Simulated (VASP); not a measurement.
Calculation: PBE GGA, VASP's PBE PAW potentials (set 64) (plane waves; VASP).

VASP ran on this input.

**KPOINTS**
```
Regular mesh
0
G
8 8 2
```

INCAR:
```
SYSTEM = GaS
PREC = Normal
ENCUT = 400
EDIFF = 1E-5
NELM = 100
ALGO = Fast
LREAL = .FALSE.
LASPH = .TRUE.
ISMEAR = 0
SIGMA = 0.05
GGA = PE
LMAXMIX = 4
LWAVE = .FALSE.
LCHARG = .FALSE.
NELMIN = 4
IBRION = 2
ISIF = 2
NSW = 20
EDIFFG = -0.03
```

**POSCAR**
```
GaS
1
    3.6430193591     0.0000000000     0.0000000000
   -1.8215096796     3.1549475382     0.0000000000
    0.0000000000     0.0000000000    17.4186027755
Ga S
4 4
Direct
  0.3333330000   0.6666670000   0.3264500000
  0.6666670000   0.3333330000   0.6735500000
  0.6666670000   0.3333330000   0.8264500000
  0.3333330000   0.6666670000   0.1735500000
  0.3333330000   0.6666670000   0.8931500000
  0.6666670000   0.3333330000   0.1068500000
  0.6666670000   0.3333330000   0.3931500000
  0.3333330000   0.6666670000   0.6068500000
```

POTCAR, in this order: Ga S (PBE.64 set). Program: vasp_std.

The resulting files:

File OSZICAR:
```
       N       E                     dE             d eps       ncg     rms          rms(c)
DAV:   1     0.165180211616E+03    0.16518E+03   -0.12287E+04   920   0.104E+03
DAV:   2    -0.180779102995E+02   -0.18326E+03   -0.17720E+03  1275   0.188E+02
DAV:   3    -0.337833090068E+02   -0.15705E+02   -0.15617E+02  1200   0.616E+01
DAV:   4    -0.341256088417E+02   -0.34230E+00   -0.34190E+00  1130   0.106E+01
DAV:   5    -0.341351101371E+02   -0.95013E-02   -0.94991E-02  1209   0.175E+00    0.120E+01
RMM:   6    -0.331674272981E+02    0.96768E+00   -0.20148E+00   920   0.525E+00    0.784E+00
RMM:   7    -0.331863774055E+02   -0.18950E-01   -0.18255E+00   920   0.480E+00    0.223E+00
RMM:   8    -0.331179285685E+02    0.68449E-01   -0.45600E-01   920   0.282E+00    0.354E-01
RMM:   9    -0.331117663099E+02    0.61623E-02   -0.27573E-02   921   0.982E-01    0.127E-01
RMM:  10    -0.331122225396E+02   -0.45623E-03   -0.47636E-03   975   0.345E-01    0.808E-02
RMM:  11    -0.331123174045E+02   -0.94865E-04   -0.14685E-03   926   0.195E-01    0.396E-02
RMM:  12    -0.331122808467E+02    0.36558E-04   -0.24826E-04   938   0.915E-02    0.145E-02
RMM:  13    -0.331123149400E+02   -0.34093E-04   -0.14123E-04   936   0.606E-02    0.304E-02
RMM:  14    -0.331122940407E+02    0.20899E-04   -0.41505E-05   677   0.322E-02    0.647E-03
RMM:  15    -0.331122945052E+02   -0.46446E-06   -0.87427E-06   560   0.168E-02
   1 F= -.33112295E+02 E0= -.33112295E+02  d E =-.331123E+02
       N       E                     dE             d eps       ncg     rms          rms(c)
DAV:   1    -0.331737251701E+02   -0.61431E-01   -0.43243E+00   934   0.968E+00    0.154E+00
RMM:   2    -0.331912910752E+02   -0.17566E-01   -0.20924E-01   920   0.269E+00    0.153E-01
RMM:   3    -0.331949665352E+02   -0.36755E-02   -0.37664E-02   962   0.125E+00    0.375E-01
RMM:   4    -0.331951502248E+02   -0.18369E-03   -0.62422E-03   994   0.518E-01    0.307E-01
RMM:   5    -0.331952011315E+02   -0.50907E-04   -0.51538E-03   920   0.306E-01    0.141E-01
RMM:   6    -0.331950496572E+02    0.15147E-03   -0.44612E-04   930   0.138E-01    0.773E-02
RMM:   7    -0.331949337853E+02    0.11587E-03   -0.28982E-04   920   0.774E-02    0.450E-02
RMM:   8    -0.331949377978E+02   -0.40125E-05   -0.51491E-05   738   0.390E-02
   2 F= -.33194938E+02 E0= -.33194938E+02  d E =-.826433E-01
       N       E                     dE             d eps       ncg     rms          rms(c)
DAV:   1    -0.331764111310E+02    0.18523E-01   -0.30551E+01   920   0.257E+01    0.547E+00
RMM:   2    -0.333026159607E+02   -0.12620E+00   -0.15052E+00   920   0.725E+00    0.392E-01
RMM:   3    -0.333304314612E+02   -0.27816E-01   -0.28134E-01   968   0.341E+00    0.136E+00
RMM:   4    -0.333317371757E+02   -0.13057E-02   -0.43462E-02   992   0.138E+00    0.111E+00
RMM:   5    -0.333315602716E+02    0.17690E-03   -0.39169E-02   920   0.852E-01    0.419E-01
RMM:   6    -0.333311711012E+02    0.38917E-03   -0.38775E-03   934   0.400E-01    0.333E-01
RMM:   7    -0.333300629727E+02    0.11081E-02   -0.11638E-03   922   0.189E-01    0.201E-01
RMM:   8    -0.333297201809E+02    0.34279E-03   -0.28372E-03   921   0.196E-01    0.772E-02
RMM:   9    -0.333297497002E+02   -0.29519E-04   -0.29557E-04   930   0.116E-01    0.276E-02
RMM:  10    -0.333297730999E+02   -0.23400E-04   -0.22842E-04   971   0.720E-02    0.280E-02
RMM:  11    -0.333297633499E+02    0.97500E-05   -0.26540E-05   627   0.309E-02
   3 F= -.33329763E+02 E0= -.33329763E+02  d E =-.217469E+00
       N       E                     dE             d eps       ncg     rms          rms(c)
DAV:   1    -0.325304496790E+02    0.79932E+00   -0.12256E+02   920   0.519E+01    0.156E+01
RMM:   2    -0.330762482245E+02   -0.54580E+00   -0.65226E+00   920   0.151E+01    0.757E-01
RMM:   3    -0.332045292151E+02   -0.12828E+00   -0.12617E+00   973   0.720E+00    0.395E+00
RMM:   4    -0.332116549871E+02   -0.71258E-02   -0.19666E-01  1007   0.285E+00    0.347E+00
RMM:   5    -0.332015271345E+02    0.10128E-01   -0.12722E-01   920   0.165E+00    0.274E-01
RMM:   6    -0.332077687176E+02   -0.62416E-02   -0.34279E-02   937   0.959E-01    0.977E-01
RMM:   7    -0.332006971199E+02    0.70716E-02   -0.79173E-03   920   0.462E-01    0.430E-01
RMM:   8    -0.332011370037E+02   -0.43988E-03   -0.31601E-02  1044   0.640E-01    0.250E-01
RMM:   9    -0.332000851579E+02    0.10518E-02   -0.29781E-03   921   0.305E-01    0.961E-02
RMM:  10    -0.331999997918E+02    0.85366E-04   -0.79392E-04   935   0.144E-01    0.169E-01
RMM:  11    -0.331999796593E+02    0.20132E-04   -0.38585E-04  1010   0.831E-02    0.749E-02
RMM:  12    -0.331999850817E+02   -0.54224E-05   -0.76084E-05   740   0.433E-02
   4 F= -.33199985E+02 E0= -.33199985E+02  d E =-.876906E-01
       N       E                     dE             d eps       ncg     rms          rms(c)
DAV:   1    -0.329602595223E+02    0.23972E+00   -0.68295E+01   920   0.394E+01    0.648E+00
RMM:   2    -0.332860871989E+02   -0.32583E+00   -0.39175E+00   920   0.115E+01    0.101E+00
RMM:   3    -0.333560127373E+02   -0.69926E-01   -0.70337E-01   978   0.530E+00    0.199E+00
RMM:   4    -0.333566253411E+02   -0.61260E-03   -0.11541E-01   988   0.226E+00    0.174E+00
RMM:   5    -0.333503860274E+02    0.62393E-02   -0.92132E-02   920   0.135E+00    0.306E-01
RMM:   6    -0.333516302230E+02   -0.12442E-02   -0.14556E-02   974   0.696E-01    0.300E-01
RMM:   7    -0.333495905271E+02    0.20397E-02   -0.26247E-03   925   0.292E-01    0.223E-01
RMM:   8    -0.333492508569E+02    0.33967E-03   -0.70789E-03   931   0.305E-01    0.722E-02
RMM:   9    -0.333492092009E+02    0.41656E-04   -0.97952E-04   920   0.170E-01    0.571E-02
RMM:  10    -0.333492182734E+02   -0.90725E-05   -0.11665E-04   869   0.647E-02    0.676E-02
RMM:  11    -0.333491995568E+02    0.18717E-04   -0.84373E-05   924   0.440E-02    0.889E-02
RMM:  12    -0.333492011695E+02   -0.16128E-05   -0.27134E-05   597   0.265E-02
   5 F= -.33349201E+02 E0= -.33349201E+02  d E =-.236907E+00
       N       E                     dE             d eps       ncg     rms          rms(c)
DAV:   1    -0.333774843413E+02   -0.28285E-01   -0.24237E+00   927   0.732E+00    0.846E-01
RMM:   2    -0.333896162857E+02   -0.12132E-01   -0.15108E-01   920   0.227E+00    0.254E-01
RMM:   3    -0.333922644124E+02   -0.26481E-02   -0.27258E-02   994   0.998E-01    0.301E-01
RMM:   4    -0.333919890968E+02    0.27532E-03   -0.39483E-03   927   0.420E-01    0.148E-01
RMM:   5    -0.333923245172E+02   -0.33542E-03   -0.23123E-03   921   0.250E-01    0.746E-02
RMM:   6    -0.333920901169E+02    0.23440E-03   -0.83130E-04   927   0.138E-01    0.310E-02
RMM:   7    -0.333921314989E+02   -0.41382E-04   -0.48489E-04   985   0.893E-02    0.165E-02
RMM:   8    -0.333921222383E+02    0.92605E-05   -0.58882E-05   767   0.406E-02
   6 F= -.33392122E+02 E0= -.33392122E+02  d E =-.429211E-01
       N       E                     dE             d eps       ncg     rms          rms(c)
DAV:   1    -0.333921869599E+02   -0.55461E-04   -0.38239E-03  1172   0.290E-01    0.342E-02
RMM:   2    -0.333922013608E+02   -0.14401E-04   -0.21335E-04   919   0.826E-02    0.102E-02
RMM:   3    -0.333922052986E+02   -0.39378E-05   -0.38396E-05   657   0.366E-02    0.746E-03
RMM:   4    -0.333922055924E+02   -0.29381E-06   -0.51123E-06   503   0.152E-02
   7 F= -.33392206E+02 E0= -.33392206E+02  d E =-.430044E-01
       N       E                     dE             d eps       ncg     rms          rms(c)
DAV:   1    -0.333923833613E+02   -0.17806E-03   -0.36045E-02   997   0.883E-01    0.104E-01
RMM:   2    -0.333925172903E+02   -0.13393E-03   -0.16697E-03   920   0.240E-01    0.150E-02
RMM:   3    -0.333925454441E+02   -0.28154E-04   -0.30307E-04   964   0.111E-01    0.268E-02
RMM:   4    -0.333925457954E+02   -0.35130E-06   -0.45465E-05   682   0.460E-02
   8 F= -.33392546E+02 E0= -.33392546E+02  d E =-.340203E-03
```

File OUTCAR:
```
------------------------ aborting loop because EDIFF is reached ----------------------------------------
  FORCE on cell =-STRESS in cart. coord.  units (eV):
  Direction    XX          YY          ZZ          XY          YZ          ZX
  --------------------------------------------------------------------------------------
  Total       -0.0208610     -0.0208610      0.2419712      0.0000000     -0.0000000     -0.0000000
  in kB       -0.1669471     -0.1669471      1.9364543      0.0000000     -0.0000000     -0.0000000
  external PRESSURE =       0.5341867 kB  Pullay stress =       0.0000000 kB
  volume of cell :      200.20
      direct lattice vectors                 reciprocal lattice vectors
     3.643019359  0.000000000  0.000000000     0.274497581  0.158481241  0.000000000
    -1.821509680  3.154947538  0.000000000     0.000000000  0.316962481  0.000000000
     0.000000000  0.000000000 17.418602775     0.000000000  0.000000000  0.057409886
  FREE ENERGIE OF THE ION-ELECTRON SYSTEM (eV)
  ---------------------------------------------------
  free  energy   TOTEN  =       -33.3925457954 eV

  energy  without entropy=      -33.3925457954  energy(sigma->0) =      -33.39254580

 reached required accuracy - stopping structural energy minimisation
```
(Selected blocks of OUTCAR.)

CONTCAR:
```
GaS
   1.00000000000000
     3.6430193591000002    0.0000000000000000    0.0000000000000000
    -1.8215096796000001    3.1549475382000001    0.0000000000000000
     0.0000000000000000    0.0000000000000000   17.4186027754999984
  Ga              S
     4     4
Direct
     0.3333330000000032    0.6666669999999968    0.3209529898128947
     0.6666669999999968    0.3333330000000032    0.6790470101871052
     0.6666669999999968    0.3333330000000032    0.8209529898128948
     0.3333330000000032    0.6666669999999968    0.1790470101871053
     0.3333330000000032    0.6666669999999968    0.8833745224883238
     0.6666669999999968    0.3333330000000032    0.1166254775116761
     0.6666669999999968    0.3333330000000032    0.3833745224883239
     0.3333330000000032    0.6666669999999968    0.6166254775116762
```

Without a dispersion term in the relaxation, distances and binding between the weakly bound layers, chains or molecules are unreliable, and so is what depends on them.

The structure comes from a computed database's GaS entry (P6_3/mmc); how it stands against other phases isn't given here. This run relaxes the ions in a fixed cell. Symmetry was kept, so distortions that lower it aren't found.
